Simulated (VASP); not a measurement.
Here is the system:

```
ZnO
1.0
    1.59804    -2.76789     0.00000
    1.59804     2.76789     0.00000
    0.00000     0.00000     5.16549
Zn O
2 2
Direct
  0.66667   0.33333   0.50180
  0.33333   0.66667   0.00180
  0.66667   0.33333   0.88020
  0.33333   0.66667   0.38020
```

Computed with LDA (Ceperley-Alder, Perdew-Zunger), VASP's LDA PAW potentials (set 64) (plane waves; VASP). Numerical set-up: 600 eV cut-off, 12×12×6 Γ-centred mesh, Gaussian smearing of 0.050 eV, potentials Zn O.

Each row applies one change to this cell, which was relaxed at other settings and keeps the small stress of the first row; at a fixed cut-off the stress holds a Pulay part, so it need not integrate to ΔE exactly. Stress is in GPa, positive when the cell is compressed; gaps are those on the k-mesh, and 0.00 means metallic.

```tsv
change	ΔE (meV/atom)	σxx	σyy	σzz	largest shear component, with its sign (GPa)	gap (eV)
none	0.0	-0.27	-0.27	-0.17	0.00	0.80
isotropic strain of +0.5 %	1.2	-2.63	-2.63	-2.53	0.00	0.77
isotropic strain of -0.5 %	1.4	2.22	2.22	2.32	0.00	0.82
isotropic strain of +1.0 % with the ions relaxed	4.8	-4.76	-4.76	-4.71	0.00	0.75
isotropic strain of -1.0 %	5.6	4.91	4.91	5.01	0.00	0.85
isotropic strain of +1.5 % with the ions relaxed	10.7	-6.77	-6.77	-6.72	0.00	0.73
isotropic strain of -1.5 %	12.6	7.79	7.79	7.89	0.00	0.87
isotropic strain of +2.0 % with the ions relaxed	18.9	-8.63	-8.63	-8.58	0.00	0.70
isotropic strain of -2.0 %	22.6	10.89	10.89	10.98	0.00	0.89
isotropic strain of +2.5 % with the ions relaxed	29.2	-10.36	-10.36	-10.30	0.00	0.68
isotropic strain of -2.5 %	35.9	14.21	14.21	14.31	0.00	0.92
isotropic strain of +3.0 % with the ions relaxed	41.4	-11.96	-11.96	-11.90	0.00	0.65
isotropic strain of -3.0 %	52.5	17.77	17.77	17.87	0.00	0.94
```

Failed runs are left out, and for metals the shear rows, which the mesh's noise covers.

The compound is ZnO in the wurtzite structure.
